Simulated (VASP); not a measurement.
# AgF (P6_3mc) in VASP: single point with r2SCAN

Aim: the single point of AgF with r2SCAN.

Everything below comes from runs of VASP 6.6.1. Logs are shortened: lines on timing, memory, paths and dates and some standing lists are left out, and cuts for length are marked.

### 1 The cell of the first run

It takes space group P6_3mc (No. 186, hexagonal). The conventional cell has a = 3.148 Å, b = 3.148 Å, c = 7.380 Å, α = 90.00°, β = 90.00°, γ = 120.00°. Within 2.9 Å of Ag (site symmetry 3m) lie 4 F at 2.15 to 2.38 Å. Within 2.9 Å of F (site symmetry 3m) lie 4 Ag at 2.15 to 2.38 Å.

### 2 Single point, r2SCAN (epitaxial xy strain +2.0%)

Contents of POSCAR:

```
AgF
1.0
    3.1476475330      0.0000000000      0.0000000000
   -1.5738237665      2.7259427257      0.0000000000
    0.0000000000      0.0000000000      7.3800151809
Ag F
2 2
Direct
    0.3333333333      0.6666666667      0.0415630777
    0.6666666667      0.3333333333      0.5415630777
    0.3333333333      0.6666666667      0.3334369223
    0.6666666667      0.3333333333      0.8334369223
```

Contents of INCAR.step1:

```
SYSTEM = AgF
PREC     = Accurate       ! precision mode
ENCUT    = 770            ! plane-wave cutoff, eV
ISMEAR   = 0              ! smearing method
SIGMA    = 0.01           ! smearing width, eV
LREAL    = .False.        ! projectors in reciprocal space
LASPH    = .True.         ! aspherical terms in the spheres
NELM     = 120            ! most SCF steps
NBANDS   = 34             ! bands
GGA      = PE             ! functional
ALGO     = Normal         ! electronic algorithm
EDIFF    = 1E-5           ! SCF threshold, eV
LWAVE    = .True.         ! write WAVECAR
LCHARG   = .False.        ! write CHGCAR
GGA_COMPAT= .False.
```

Contents of INCAR.step2:

```
SYSTEM = AgF
PREC     = Accurate       ! precision mode
ENCUT    = 770            ! plane-wave cutoff, eV
EDIFF    = 1E-6           ! SCF threshold, eV
ISMEAR   = 0              ! smearing method
SIGMA    = 0.01           ! smearing width, eV
LREAL    = .False.        ! projectors in reciprocal space
LASPH    = .True.         ! aspherical terms in the spheres
NELM     = 120            ! most SCF steps
ALGO     = Normal         ! electronic algorithm
ISIF     = 2              ! what is computed and relaxed
LWAVE    = .False.        ! write WAVECAR
LCHARG   = .False.        ! write CHGCAR
METAGGA  = R2SCAN         ! meta-GGA
LMIXTAU  = .True.       
NBANDS   = 34             ! bands
ISTART   = 1            
GGA_COMPAT= .False.
```

Contents of KPOINTS:

```
regular mesh
0
Gamma
  12 12 4
  0 0 0
```

Potentials or basis: VASP PAW PBE potentials, release 64 (Ag_sv_GW, F).

The run is started by

```console
> cat potpaw_PBE.64/Ag_sv_GW/POTCAR potpaw_PBE.64/F/POTCAR > POTCAR
> cp INCAR.step1 INCAR
> mpirun -np 1 vasp_std > vasp.out
> cp INCAR.step2 INCAR
> mpirun -np 1 vasp_std > vasp.out
```

OUTCAR:

```text
SYSTEM = AgF
   PREC = Accurate
   ENCUT = 770
   EDIFF = 1E-6
   ISMEAR = 0
   LREAL = .False.
   LASPH = .True.
   NELM = 120
   ISIF = 2
   METAGGA = R2SCAN
   ISTART = 1

 ion  position               nearest neighbor table
   1  0.333  0.667  0.042-   3 2.15
   2  0.667  0.333  0.542-   4 2.15
   3  0.333  0.667  0.333-   1 2.15
   4  0.667  0.333  0.833-   2 2.15

  LATTYP: Found a hexagonal cell.
 ALAT       =     3.1476475330
 C/A-ratio  =     2.3446129541

  Lattice vectors:

 A1 = (   3.1476475330,   0.0000000000,   0.0000000000)
 A2 = (  -1.5738237665,   2.7259427257,   0.0000000000)
 A3 = (   0.0000000000,   0.0000000000,   7.3800151809)

Analysis of symmetry for initial positions (statically):
=====================================================================
 Subroutine PRICEL returns:
 Original cell was already a primitive cell.

 Routine SETGRP: Setting up the symmetry group for a
 hexagonal supercell.

 Subroutine GETGRP returns: Found 12 space group operations
 (whereof  6 operations were pure point group operations)
 out of a pool of 24 trial point group operations.

The static configuration has the point symmetry C_3v.
 The point group associated with its full space group is C_6v.

Analysis of symmetry for dynamics (positions and initial velocities):
=====================================================================
 Subroutine PRICEL returns:
 Original cell was already a primitive cell.

 Routine SETGRP: Setting up the symmetry group for a
 hexagonal supercell.

 Subroutine GETGRP returns: Found 12 space group operations
 (whereof  6 operations were pure point group operations)
 out of a pool of 24 trial point group operations.

The dynamic configuration has the point symmetry C_3v.
 The point group associated with its full space group is C_6v.

 Subroutine INISYM returns: Found 12 space group operations
 (whereof  6 operations are pure point group operations),
 and found     1 'primitive' translations

----------------------------------------------------------------------------------------

                                     Primitive cell

  volume of cell :      63.3228

  direct lattice vectors                    reciprocal lattice vectors
     3.147647533  0.000000000  0.000000000     0.317697579  0.183422783  0.000000000
[... 87 lines left out ...]
   LASPH  =      T    aspherical Exc in radial PAW
   ENCUT  =  770.0 eV  56.59 Ry    7.52 a.u.   7.12  7.12 16.70*2*pi/ulx,y,z
   NELM   =    120;   NELMIN=  2; NELMDL=  0     # of ELM steps
   EDIFF  = 0.1E-05   stopping-criterion for ELM
   LREAL  =      F    real-space projection
   EDIFFG = 0.1E-04   stopping-criterion for IOM
   NSW    =      0    number of steps for IOM
   IBRION =     -1    ionic relax: 0-MD 1-quasi-New 2-CG
   NFREE  =      0    steps in history (QN), initial steepest desc. (CG)
   ISIF   =      2    stress and relaxation
   ISYM   =      2    0-nonsym 1-usesym 2-fastsym
   POTIM  = 0.5000    time-step for ionic-motion
   TEBEG  =    0.0;   TEEND  =   0.0 temperature during run
   PSTRESS=    0.0 pullay stress
   NELECT =      52.0000    total number of electrons
   NUPDOWN=      -1.0000    fix difference up-down
   EMIN   =  10.00;   EMAX   =-10.00  energy-range for DOS
   EFERMI =   0.00;   METHOD = LEGACY
   ISMEAR =     0;   SIGMA  =   0.01  broadening in eV -4-tet -1-fermi 0-gaus
   EFERMI_NEDOS =   21; number of points for ismear=-14 and -15
   IALGO  =     38    algorithm
   IMIX   =      4    mixing-type and parameters
     AMIX     =   0.40;   BMIX     =  1.00
     AMIX_MAG =   1.60;   BMIX_MAG =  1.00
  volume/ion in A,a.u.               =      15.83       106.83
  Fermi-wavevector in a.u.,A,eV,Ry     =   1.533049  2.897042 31.976929  2.350238
  Thomas-Fermi vector in A             =   2.640170
   LORBIT       =      0    0 simple, 1 ext, 2 COOP (PROOUT), +10 PAW based schemes
   METAGGA = R2SCAN    functional components
   LHFCALC =     F    Hartree Fock is set to
   AEXX    =    0.0000 exact exchange contribution
   IVDW    =     0    specifies the selected vdW correction
   LEPSILON=     F    determine dielectric tensor
   LRPA    =     F    only Hartree local field effects (RPA)
 non-spin polarized calculation
 Gauss-broadening in eV      SIGMA  =   0.01
  energy-cutoff  :      770.00
  volume of cell :       63.32
 maximum number of plane-waves:      3111
   NGX = 15   NGY = 15   NGZ = 33

 number of electron      52.0000003 magnetization

 Free energy of the ion-electron system (eV)
  ---------------------------------------------------
  ext. energy  EPLUGINS =         0.00000000
  ---------------------------------------------------
  free energy    TOTEN  =       -49.09417001 eV

  energy without entropy =      -49.09417001  energy(sigma->0) =      -49.09417001

 E-fermi :   1.6468     XC(G=0): -10.9661

 val. band max:        1.3889987465   @ k =   0.3333   0.0833   0.0000
 cond. band min:       2.1443736649   @ k =   0.0000   0.0000   0.0000
 fundamental gap:      0.7553749184
 Fermi energy:         1.6467722603

 k-point     1 :       0.0000    0.0000    0.0000
  band No.  band energies     occupation
      1     -90.3603      2.00000
      2     -90.3603      2.00000
      3     -53.0288      2.00000
      4     -53.0288      2.00000
      5     -53.0286      2.00000
      6     -53.0286      2.00000
[... 877 lines left out ...]
     33      16.7459      0.00000
     34      17.3380      0.00000

 [... further k-points ...]

------------------------ aborting loop because EDIFF is reached ----------------------------------------

  FORCE on cell =-STRESS in cart. coord.  units (eV):
  Direction    XX          YY          ZZ          XY          YZ          ZX
  --------------------------------------------------------------------------------------
  -------------------------------------------------------------------------------------
  Total       -0.5115012     -0.5115012     -0.1328428      0.0000000     -0.0000000      0.0000000
  in kB      -12.9418741    -12.9418741     -3.3611539      0.0000000     -0.0000000      0.0000000
  external PRESSURE =      -9.7483007 kB  Pullay stress =       0.0000000 kB

 VOLUME and BASIS-vectors are now :
 -----------------------------------------------------------------------------
  energy-cutoff  :      770.00
  volume of cell :       63.32
      direct lattice vectors                 reciprocal lattice vectors
     3.147647533  0.000000000  0.000000000     0.317697579  0.183422783  0.000000000
    -1.573823767  2.725942726  0.000000000     0.000000000  0.366845565  0.000000000
     0.000000000  0.000000000  7.380015181     0.000000000  0.000000000  0.135501076

 POSITION                                       TOTAL-FORCE (eV/Angst)
 -----------------------------------------------------------------------------------
     -0.00000      1.81730      0.30674         0.000000      0.000000     -0.005983
      1.57382      0.90865      3.99674        -0.000000     -0.000000     -0.005983
     -0.00000      1.81730      2.46077        -0.000000      0.000000      0.005983
      1.57382      0.90865      6.15078         0.000000     -0.000000      0.005983
 -----------------------------------------------------------------------------------
    total drift:                               -0.000001      0.000001     -0.003117

  FREE ENERGIE OF THE ION-ELECTRON SYSTEM (eV)
  ---------------------------------------------------
  free  energy   TOTEN  =       -49.0941700128 eV

  energy  without entropy=      -49.0941700128  energy(sigma->0) =      -49.09417001
```

OUTCAR.step1:

```text
SYSTEM = AgF
   PREC = Accurate
   ENCUT = 770
   ISMEAR = 0
   LREAL = .False.
   LASPH = .True.
   NELM = 120
[... 1118 lines left out ...]
      1.57382      0.90865      3.99674        -0.000000      0.000000      0.074496
     -0.00000      1.81730      2.46077         0.000000      0.000000     -0.074496
      1.57382      0.90865      6.15078         0.000000     -0.000000     -0.074496
 -----------------------------------------------------------------------------------
    total drift:                               -0.000001      0.000001     -0.001747

  FREE ENERGIE OF THE ION-ELECTRON SYSTEM (eV)
  ---------------------------------------------------
  free  energy   TOTEN  =        -8.5776279990 eV

  energy  without entropy=       -8.5776279990  energy(sigma->0) =       -8.57762800
```

OSZICAR.step1:

```text
N       E                     dE             d eps       ncg     rms          rms(c)
DAV:   1     0.126274489332E+04    0.12627E+04   -0.37947E+04  4020   0.231E+03
DAV:   2     0.112798284298E+03   -0.11499E+04   -0.10801E+04  3876   0.914E+02
DAV:   3    -0.860240131404E+01   -0.12140E+03   -0.11559E+03  6200   0.320E+02
DAV:   4    -0.139903120166E+02   -0.53879E+01   -0.52963E+01  6032   0.717E+01
DAV:   5    -0.140640156635E+02   -0.73704E-01   -0.73583E-01  5832   0.859E+00    0.128E+01
DAV:   6    -0.904679695884E+01    0.50172E+01   -0.21901E+01  5912   0.646E+01    0.676E+00
DAV:   7    -0.870659927230E+01    0.34020E+00   -0.14214E+00  5484   0.235E+01    0.325E+00
DAV:   8    -0.858523196184E+01    0.12137E+00   -0.51724E-01  5314   0.943E+00    0.752E-01
DAV:   9    -0.857684848863E+01    0.83835E-02   -0.40620E-02  5938   0.413E+00    0.214E-01
DAV:  10    -0.857762787980E+01   -0.77939E-03   -0.41392E-03  5216   0.572E-01    0.772E-02
DAV:  11    -0.857763144897E+01   -0.35692E-05   -0.19456E-04  5878   0.224E-01    0.252E-02
DAV:  12    -0.857762799898E+01    0.34500E-05   -0.50953E-05  3980   0.738E-02
   1 F= -.85776280E+01 E0= -.85776280E+01  d E =-.537554E-25
```

Wall time 19 min (1 thread of Intel Xeon Platinum 8259CL at 2.50GHz (Skylake/Cascade Lake), shared host); peak memory 0.39 GiB.

What came out:

```yaml
Free_energy: -49.0942 eV
Pressure: -1.0 GPa
Largest_force: 0.006 eV/Å
Band_gap_on_the_k_mesh: 0.76 eV (least direct gap 1.17 eV)
```

Forces in eV/Å, atoms in the order of the input:
```
Ag   0.000  0.000 -0.006
Ag   0.000  0.000 -0.006
F    0.000  0.000  0.006
F    0.000  0.000  0.006
```

Caveat: the cell differs from its parent crystal (epitaxial xy strain +2.0%); the structure was generated, so it needn't be the stable form of AgF; semilocal functionals underestimate gaps, and a narrow one can read as zero; the PAW data sets were made with another functional, which shifts forces and pressure a little. A k mesh can miss the band edges.
